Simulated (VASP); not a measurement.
# Driving VASP from ASE on HfC

Do ASE scripts that read HfC from different structure formats give one answer, and do several routes find one equilibrium volume? All runs use PBEsol. Left out of this account: 1 further run (self-consistent run: a reference on another mesh). The start is a cell from a database of measured crystal structures.

Calculated with VASP 6.6.1; PBEsol; plane waves and PAW (Hf_pv, C).

The database entry behind the starting cell differs from later determinations by our own check (about 0.2 % long), so it need not match the best structure at ambient conditions.

### 1. The structure

The structure is cubic, space group Fm-3m (No. 225). The conventional cell has a = 4.650 Å, b = 4.650 Å, c = 4.650 Å, α = 90.00°, β = 90.00°, γ = 90.00°. Hf has 6 C at 2.33 Å nearest. Nearest to C lie 6 Hf at 2.33 Å. Farther neighbours are not listed.

Coordinates:

```
Hf C
1.0
     0.00000    2.32500    2.32500
     2.32500    0.00000    2.32500
     2.32500    2.32500    0.00000
Hf C
1 1
Direct
  0.50000 0.50000 0.50000
  0.00000 0.00000 0.00000
```

### 2. Self-consistent run (PBEsol, through ASE)

A single point through ASE, with the structure read from an extended xyz file.

run.py reads:

```python
import numpy as np
from ase.calculators.vasp import Vasp
from ase.io import read
from ase.dft.bandgap import bandgap

atoms = read('HfC.xyz')

calc = Vasp(
    xc='pbesol',
    pp='PBE',
    prec='Accurate',
    encut=520,
    ediff=1e-06,
    nelm=100,
    ismear=-1,
    sigma=0.05,
    lreal=False,
    algo='Normal',
    nbands=13,
    lasph=True,
    lorbit=11,
    lwave=False,
    lcharg=False,
    kpar=2,
    isif=2,
    pp_version='64',
    setups={'Hf': '_pv', 'C': ''},
    kpts=(14, 14, 14),
    gamma=True,
    txt='vasp.out',
)
atoms.calc = calc

print("energy (eV):", round(atoms.get_potential_energy(), 6))
print("Fermi level (eV):", round(calc.get_fermi_level(), 4))
print("forces (eV/A):")
print(np.round(atoms.get_forces(), 4))
print("stress (GPa, Voigt, tension positive):", np.round(atoms.get_stress() * 160.21766, 3))
gap, p1, p2 = bandgap(calc, direct=False)
print("gap on the mesh (eV):", round(gap, 4))
```

HfC.xyz reads:

```xyz
2
Lattice="0.0000000000 2.3250000000 2.3250000000 2.3250000000 0.0000000000 2.3250000000 2.3250000000 2.3250000000 0.0000000000" Properties=species:S:1:pos:R:3 pbc="T T T"
Hf     2.3250000000      2.3250000000      2.3250000000
C      0.0000000000      0.0000000000      0.0000000000
```

The projector-augmented-wave data sets are Hf_pv and C (PBE family, release 64).

The run is started by

```console
export ASE_VASP_COMMAND="mpirun -np 2 vasp_std"
python run.py
```

The log of the run:

```text
energy (eV): -22.179312
Fermi level (eV): 5.7688
forces (eV/A):
[[ 0.  0.  0.]
 [-0.  0. -0.]]
stress (GPa, Voigt, tension positive): [ 7.029  7.029  7.029 -0.    -0.    -0.   ]
gap on the mesh (eV): 0.0
```

Wall time 26 s (2 MPI ranks of AMD EPYC 7R43, shared host); peak memory 0.26 GiB; 47 s of CPU time.

Lines that name or quote the potential files are left out of all logs, and their timing lines are given in words.

The INCAR that ASE wrote:

```
ENCUT = 520.000000
SIGMA = 0.050000
EDIFF = 1.00e-06
ALGO = Normal
GGA = PS
PREC = Accurate
ISIF = 2
ISMEAR = -1
KPAR = 2
LORBIT = 11
NBANDS = 13
NELM = 100
LASPH = .TRUE.
LCHARG = .FALSE.
LWAVE = .FALSE.
LREAL = .FALSE.
```

ASE turned this into the KPOINTS:

```
KPOINTS created by Atomic Simulation Environment
0
Gamma
14 14 14
0 0 0
```

vasp.out:

```text
[banner, memory and clock lines left out]
running    2 mpi-ranks, on    1 nodes
 distrk:  each k-point on    1 cores,    2 groups
 distr:  one band on    1 cores,    1 groups

 POSCAR found type information on POSCAR HfC
 POSCAR found :  2 types and       2 ions
|                                                                             |
|               ----> ADVICE to this user running VASP <----                  |
|                                                                             |
|     You enforced a specific xc type in the INCAR file but a different       |
|     [... a line on the potential file left out ...]
|     I HOPE YOU KNOW WHAT YOU ARE DOING!                                     |
|                                                                             |

 LDA part: xc-table for (Slater+PW92), standard interpolation
 POSCAR, INCAR and KPOINTS ok, starting setup
 FFT: planning ... GRIDC
 FFT: planning ... GRID_SOFT
 FFT: planning ... GRID
 WAVECAR not read
 entering main loop
       N       E                     dE             d eps       ncg     rms          rms(c)
DAV:   1     0.218946231105E+02    0.21895E+02   -0.79653E+03  2704   0.106E+03
DAV:   2    -0.234251988851E+02   -0.45320E+02   -0.42598E+02  3432   0.207E+02
DAV:   3    -0.250777250858E+02   -0.16525E+01   -0.16392E+01  3378   0.284E+01
DAV:   4    -0.250870493861E+02   -0.93243E-02   -0.93011E-02  2979   0.253E+00
DAV:   5    -0.250871139530E+02   -0.64567E-04   -0.64566E-04  3400   0.194E-01    0.579E+01
DAV:   6    -0.222604049460E+02    0.28267E+01   -0.12339E+01  3104   0.185E+01    0.412E+01
DAV:   7    -0.221991648926E+02    0.61240E-01   -0.56587E-01  3074   0.532E+00    0.238E+01
DAV:   8    -0.221874192225E+02    0.11746E-01   -0.70089E-02  3244   0.206E+00    0.529E+00
DAV:   9    -0.221811305725E+02    0.62887E-02   -0.28956E-02  3174   0.924E-01    0.191E+00
DAV:  10    -0.221806525886E+02    0.47798E-03   -0.20213E-03  3214   0.324E-01    0.726E-02
DAV:  11    -0.221806477692E+02    0.48194E-05   -0.92473E-05  3084   0.869E-02    0.106E-02
DAV:  12    -0.221806470022E+02    0.76701E-06   -0.40780E-06  3332   0.162E-02
   1 F= -.22180647E+02 E0= -.22179312E+02  d E =-.266947E-02
```

OUTCAR, selected parts (step 2):

```text
ion  position               nearest neighbor table
   1  0.500  0.500  0.500-   2 2.33   2 2.33   2 2.33   2 2.33   2 2.33   2 2.33
   2  0.000  0.000  0.000-   1 2.33   1 2.33   1 2.33   1 2.33   1 2.33   1 2.33

  LATTYP: Found a face centered cubic cell.
 ALAT       =     4.6500000000

 Subroutine GETGRP returns: Found 48 space group operations
 (whereof 48 operations were pure point group operations)

The static configuration has the point symmetry O_h .

 Found    104 irreducible k-points:

   k-points           NKPTS =    104   k-points in BZ     NKDIM =    104   number of bands    NBANDS=     13

   dimension x,y,z NGX =    24 NGY =   24 NGZ =   24
   dimension x,y,z NGXF=    48 NGYF=   48 NGZF=   48

   ENCUT  =  520.0 eV  38.22 Ry    6.18 a.u.   6.11  6.11  6.11*2*pi/ulx,y,z

   NELECT =      14.0000    total number of electrons

 k-points in reciprocal lattice and weights: KPOINTS created by Atomic Simulation Env
   0.00000000  0.00000000  0.00000000       0.000
   0.07142857  0.00000000  0.00000000       0.003
   0.14285714  0.00000000  0.00000000       0.003
   0.21428571  0.00000000  0.00000000       0.003
   0.28571429  0.00000000  0.00000000       0.003
   0.35714286  0.00000000  0.00000000       0.003
   0.42857143  0.00000000  0.00000000       0.003
   0.50000000  0.00000000  0.00000000       0.001
   0.07142857  0.07142857  0.00000000       0.002
[...]
-0.28571429  0.42857143  0.21428571       0.009
  -0.28571429  0.50000000  0.21428571       0.004

 average (electrostatic) potential at core
       1 -35.2769       2 -47.8863

 E-fermi :   5.7688

 k-point     1 :       0.0000    0.0000    0.0000
  band No.  band energies     occupation
      1     -23.6939      2.00000
      2     -23.6939      2.00000
      3     -23.6939      2.00000
      4      -6.4828      2.00000
      5       6.8327      0.00000
      6       6.8327      0.00000
      7       6.8327      0.00000
      8       7.1511      0.00000
      9       7.1511      0.00000
    ...

 k-point     2 :       0.0714    0.0000    0.0000
  band No.  band energies     occupation
      1     -23.7302      2.00000
      2     -23.6974      2.00000
      3     -23.6974      2.00000
      4      -6.3532      2.00000
      5       5.9165      0.09927
      6       6.1945      0.00040
      7       6.1945      0.00040
      8       7.4207      0.00000
      9       7.4207      0.00000
    ...

 k-point     3 :       0.1429    0.0000    0.0000
  band No.  band energies     occupation
    ...
      3     -23.7071      2.00000
      4      -5.9781      2.00000
      5       4.6778      2.00000
      6       5.2702      1.99991
      7       5.2702      1.99991
      8       7.8369      0.00000
      9       7.8369      0.00000
     10       8.1889      0.00000
     11      11.0986      0.00000
     12      11.0986      0.00000
    ...

  Total       -1.1027171     -1.1027171     -1.1027171     -0.0000000      0.0000000      0.0000000
  in kB      -70.2871307    -70.2871307    -70.2871307     -0.0000000      0.0000000      0.0000000
  external PRESSURE =     -70.2871307 kB  Pullay stress =       0.0000000 kB

  energy-cutoff  :      520.00
  volume of cell :       25.14
      direct lattice vectors                 reciprocal lattice vectors
     0.000000000  2.325000000  2.325000000    -0.215053763  0.215053763  0.215053763
     2.325000000  0.000000000  2.325000000     0.215053763 -0.215053763  0.215053763
     2.325000000  2.325000000  0.000000000     0.215053763  0.215053763 -0.215053763

 POSITION                                       TOTAL-FORCE (eV/Angst)
 -----------------------------------------------------------------------------------
      2.32500      2.32500      2.32500         0.000000      0.000000      0.000000
      0.00000      0.00000      0.00000        -0.000000      0.000000     -0.000000
 -----------------------------------------------------------------------------------
    total drift:                                0.000000     -0.000000      0.000000

  FREE ENERGIE OF THE ION-ELECTRON SYSTEM (eV)
  ---------------------------------------------------
  free  energy   TOTEN  =       -22.1806470022 eV

  energy  without entropy=      -22.1779775300  energy(sigma->0) =      -22.17931227

 total charge
# of ion       s       p       d       tot
------------------------------------------
    1        0.312   6.625   1.678   8.615
    2        0.867   1.498   0.000   2.366
--------------------------------------------------
tot          1.179   8.123   1.678  10.980

[... 3 further parts left out ...]
```

Harder data sets than Hf_pv exist (the GW ones), and pressures, volumes and forces can shift noticeably with them. The PAW data sets were made with PBE, which is usual practice but a small mismatch for other functionals. At this level the cell is under a tension of 7.0 GPa, so at these settings it is away from equilibrium.

Numbers from this step:

* SCF cycles: 12
* electrons: 14
* bands: 13
* irreducible k-points: 104
* symmetry operations: 48
* free energy (TOTEN): -22.18 eV
* energy at zero smearing: -22.18 eV
* Fermi energy: 5.769 eV
* pressure: -7.029 GPa
* metallic: yes

The pressure is -7.03 GPa and the largest force 0.000 eV/Å, so the cell is not at a minimum at these settings.

[end of part 1 of 4]

[Lines on the potential files, build, host, timing and source positions are cut from VASP's logs without a mark.]

[Logs are printed without paths, hosts, clocks, repeated set-up lines and the standing remarks that a program may print on its own settings, such as how far it seeks lower states.]

[Hosts, paths, dates, database ids (printed as entryN), source tags and the programs' standing remarks are cut or masked in the printed files.]

[A measured line is paired with the nearest computed mode of its activity, which favours agreement.]

[In band tables of VASP the shares of atoms and orbitals are scaled to a sum of 1 inside the atoms' spheres.]
